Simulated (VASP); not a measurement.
A convergence study with VASP on Pd (fcc): a few settings are varied, all else stays as given below, so the limit is that of these other settings. The cell's lengths are 1 % over those of the tabulated start. A positive pressure means that the cell is still slightly smaller than PBE's equilibrium cell.

```xyz
1
Lattice="0.0000 1.9645 1.9645 1.9645 0.0000 1.9645 1.9645 1.9645 0.0000" Properties=species:S:1:pos:R:3 pbc="T T T"
Pd     0.0000     0.0000     0.0000
```

Calculation: PBE GGA, VASP's PBE PAW potentials (set 64) (plane waves; VASP 6.6.1). The last row used: 900 eV cut-off, 14×14×14 Γ-centred mesh, first-order Methfessel-Paxton smearing of 0.10 eV, potentials Pd_pv.

Energies of different potentials or hybrids have different zeros.

```tsv
setting	E (eV/atom)	pressure (GPa)	plane waves
ENCUT = 520, POTCAR Pd	?	?	420
ENCUT = 700, POTCAR Pd	?	1.72	648
ENCUT = 900, POTCAR Pd	-5.2048	1.72	950
ENCUT = 300, POTCAR Pd_pv	-5.1981	1.68	190
ENCUT = 400, POTCAR Pd_pv	-5.1949	0.83	290
ENCUT = 520, POTCAR Pd_pv	-5.1966	2.03	420
ENCUT = 700, POTCAR Pd_pv	-5.1969	2.06	648
ENCUT = 900, POTCAR Pd_pv	-5.1969	2.31	950
```

Q: Complete the blanks.

A: 
- ENCUT = 700, POTCAR Pd, E (eV/atom): -5.2053
- ENCUT = 520, POTCAR Pd, E (eV/atom): -5.2051
- ENCUT = 520, POTCAR Pd, pressure (GPa): 1.67

Left out are rungs that failed or repeat a setting and relaxations that didn't move; long series are thinned to 24 rows.

The compound is Pd in the fcc structure. The cell was not relaxed at this level.
